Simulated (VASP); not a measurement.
OSZICAR of a VASP run on TiN:

OSZICAR:
```
       N       E                     dE             d eps       ncg     rms          rms(c)
DAV:   1     0.198915403267E+04    0.19892E+04   -0.66525E+04  3456   0.166E+03
DAV:   2     0.184668150291E+03   -0.18045E+04   -0.17555E+04  3482   0.549E+02
DAV:   3    -0.155200152925E+03   -0.33987E+03   -0.33553E+03  4710   0.215E+02
DAV:   4    -0.193258527163E+03   -0.38058E+02   -0.37910E+02  4680   0.678E+01
DAV:   5    -0.196613805857E+03   -0.33553E+01   -0.33525E+01  5472   0.201E+01    0.518E+01
DAV:   6    -0.158895975266E+03    0.37718E+02   -0.38597E+02  4564   0.902E+01    0.279E+01
DAV:   7    -0.167677584641E+03   -0.87816E+01   -0.33055E+02  4741   0.711E+01    0.237E+01
DAV:   8    -0.156373596165E+03    0.11304E+02   -0.96945E+01  4728   0.443E+01    0.157E+01
DAV:   9    -0.153930274969E+03    0.24433E+01   -0.41375E+01  4719   0.251E+01    0.976E+00
DAV:  10    -0.153443896787E+03    0.48638E+00   -0.14920E+01  4734   0.191E+01    0.658E+00
DAV:  11    -0.153012899510E+03    0.43100E+00   -0.43135E+00  4552   0.114E+01    0.374E+00
DAV:  12    -0.152912591472E+03    0.10031E+00   -0.22492E+00  4605   0.822E+00    0.173E+00
DAV:  13    -0.152905203252E+03    0.73882E-02   -0.21067E-01  4592   0.252E+00    0.121E+00
DAV:  14    -0.152890931521E+03    0.14272E-01   -0.28761E-01  4552   0.270E+00    0.801E-01
DAV:  15    -0.152890208964E+03    0.72256E-03   -0.18323E-01  4568   0.262E+00    0.664E-01
DAV:  16    -0.152881330675E+03    0.88783E-02   -0.54647E-02  4712   0.131E+00    0.114E-01
DAV:  17    -0.152881963983E+03   -0.63331E-03   -0.43304E-03  4768   0.282E-01    0.131E-01
DAV:  18    -0.152882326639E+03   -0.36266E-03   -0.14135E-03  4496   0.178E-01    0.900E-02
DAV:  19    -0.152882892831E+03   -0.56619E-03   -0.13856E-03  4232   0.190E-01    0.371E-02
DAV:  20    -0.152883267674E+03   -0.37484E-03   -0.15224E-04  4152   0.654E-02    0.353E-02
DAV:  21    -0.152883594236E+03   -0.32656E-03   -0.10345E-04  3224   0.458E-02    0.139E-02
DAV:  22    -0.152883765147E+03   -0.17091E-03   -0.82648E-05  3192   0.382E-02    0.124E-02
DAV:  23    -0.152883834127E+03   -0.68979E-04   -0.21496E-05  2592   0.286E-02    0.485E-03
DAV:  24    -0.152883911120E+03   -0.76994E-04   -0.14434E-05  2512   0.165E-02    0.623E-03
DAV:  25    -0.152883953300E+03   -0.42179E-04   -0.64937E-06  2352   0.126E-02    0.324E-03
DAV:  26    -0.152883996106E+03   -0.42807E-04   -0.45982E-06  2320   0.939E-03    0.232E-03
DAV:  27    -0.152884037138E+03   -0.41031E-04   -0.50842E-06  2376   0.627E-03    0.327E-03
DAV:  28    -0.152884049370E+03   -0.12232E-04   -0.13920E-06  2304   0.623E-03    0.165E-03
DAV:  29    -0.152884060400E+03   -0.11030E-04   -0.12189E-06  2288   0.453E-03    0.926E-04
DAV:  30    -0.152884067175E+03   -0.67753E-05   -0.11251E-06  2288   0.319E-03
   1 F= -.15288407E+03 E0= -.15288449E+03  d E =-.152884E+03
       N       E                     dE             d eps       ncg     rms          rms(c)
DAV:   1    -0.152882277206E+03    0.17832E-02   -0.19318E-01  3645   0.399E+00    0.111E-01
DAV:   2    -0.152884875982E+03   -0.25988E-02   -0.28579E-02  3561   0.798E-01    0.837E-02
DAV:   3    -0.152885073987E+03   -0.19801E-03   -0.29168E-03  5000   0.366E-01    0.101E-01
DAV:   4    -0.152884926960E+03    0.14703E-03   -0.12405E-03  4592   0.225E-01    0.496E-02
DAV:   5    -0.152884918383E+03    0.85772E-05   -0.25640E-04  4232   0.114E-01    0.344E-02
DAV:   6    -0.152884910447E+03    0.79359E-05   -0.14456E-04  3928   0.105E-01    0.154E-02
DAV:   7    -0.152884910136E+03    0.31088E-06   -0.40061E-05  2944   0.495E-02
   2 F= -.15288491E+03 E0= -.15288529E+03  d E =-.842961E-03
       N       E                     dE             d eps       ncg     rms          rms(c)
DAV:   1    -0.152877297943E+03    0.76125E-02   -0.59493E-01  3617   0.700E+00    0.196E-01
DAV:   2    -0.152885285964E+03   -0.79880E-02   -0.88012E-02  3543   0.140E+00    0.148E-01
DAV:   3    -0.152885954073E+03   -0.66811E-03   -0.93331E-03  5040   0.651E-01    0.184E-01
DAV:   4    -0.152885447333E+03    0.50674E-03   -0.40135E-03  4904   0.404E-01    0.856E-02
DAV:   5    -0.152885424261E+03    0.23072E-04   -0.78619E-04  4399   0.202E-01    0.608E-02
DAV:   6    -0.152885397031E+03    0.27230E-04   -0.46275E-04  4304   0.187E-01    0.264E-02
DAV:   7    -0.152885397185E+03   -0.15357E-06   -0.12951E-04  4192   0.831E-02    0.976E-03
DAV:   8    -0.152885397216E+03   -0.31650E-07   -0.30644E-05  2896   0.454E-02
   3 F= -.15288540E+03 E0= -.15288570E+03  d E =-.133004E-02
       N       E                     dE             d eps       ncg     rms          rms(c)
DAV:   1    -0.152884665875E+03    0.73131E-03   -0.14272E-01  3567   0.291E+00    0.930E-02
DAV:   2    -0.152886869825E+03   -0.22040E-02   -0.19445E-02  4278   0.762E-01    0.263E-01
DAV:   3    -0.152885938718E+03    0.93111E-03   -0.68405E-03  4749   0.586E-01    0.517E-02
DAV:   4    -0.152885942770E+03   -0.40523E-05   -0.52423E-04  4733   0.137E-01    0.391E-02
DAV:   5    -0.152885942400E+03    0.36963E-06   -0.18385E-04  4079   0.109E-01    0.308E-02
DAV:   6    -0.152885931874E+03    0.10526E-04   -0.11512E-04  3976   0.905E-02    0.104E-02
DAV:   7    -0.152885932190E+03   -0.31567E-06   -0.12408E-05  2333   0.288E-02
   4 F= -.15288593E+03 E0= -.15288626E+03  d E =-.534974E-03
       N       E                     dE             d eps       ncg     rms          rms(c)
DAV:   1    -0.152875386544E+03    0.10545E-01   -0.12808E+00  3560   0.873E+00    0.276E-01
DAV:   2    -0.152894557688E+03   -0.19171E-01   -0.17061E-01  4258   0.223E+00    0.770E-01
DAV:   3    -0.152886823270E+03    0.77344E-02   -0.59078E-02  4676   0.177E+00    0.157E-01
DAV:   4    -0.152886833553E+03   -0.10283E-04   -0.49924E-03  4780   0.420E-01    0.116E-01
DAV:   5    -0.152886855324E+03   -0.21770E-04   -0.18337E-03  4688   0.342E-01    0.101E-01
DAV:   6    -0.152886728557E+03    0.12677E-03   -0.11099E-03  4647   0.282E-01    0.283E-02
DAV:   7    -0.152886735781E+03   -0.72243E-05   -0.12200E-04  4158   0.693E-02    0.157E-02
DAV:   8    -0.152886735318E+03    0.46299E-06   -0.25137E-05  2878   0.407E-02
   5 F= -.15288674E+03 E0= -.15288711E+03  d E =-.133810E-02
       N       E                     dE             d eps       ncg     rms          rms(c)
DAV:   1    -0.152883828943E+03    0.29068E-02   -0.19280E-01  3844   0.462E+00    0.130E-01
DAV:   2    -0.152887909313E+03   -0.40804E-02   -0.41381E-02  3782   0.104E+00    0.232E-01
DAV:   3    -0.152887514679E+03    0.39463E-03   -0.96559E-03  4616   0.708E-01    0.110E-01
DAV:   4    -0.152887311590E+03    0.20309E-03   -0.17322E-03  5152   0.261E-01    0.450E-02
DAV:   5    -0.152887308869E+03    0.27205E-05   -0.21899E-04  4237   0.123E-01    0.317E-02
DAV:   6    -0.152887302166E+03    0.67031E-05   -0.13354E-04  3887   0.985E-02    0.178E-02
DAV:   7    -0.152887300762E+03    0.14042E-05   -0.38272E-05  2856   0.493E-02
   6 F= -.15288730E+03 E0= -.15288769E+03  d E =-.565444E-03
```

Question: Which electronic solver shows in the log?

Answer: It is blocked Davidson (ALGO = Normal, or the opening steps of other solvers). The INCAR had ALGO = Normal.

Question: Can the final energy be trusted as converged?

Answer: Self-consistency was reached. It stopped with EDIFF = 1E-5, NELM = 100, NSW = 120 and EDIFFG = -0.03 after 6 ionic steps (PBE GGA, plane waves, VASP's PBE PAW potentials (set 64)).

The cell is a thin slab with vacuum, built from TiN (rock salt): (110) face.
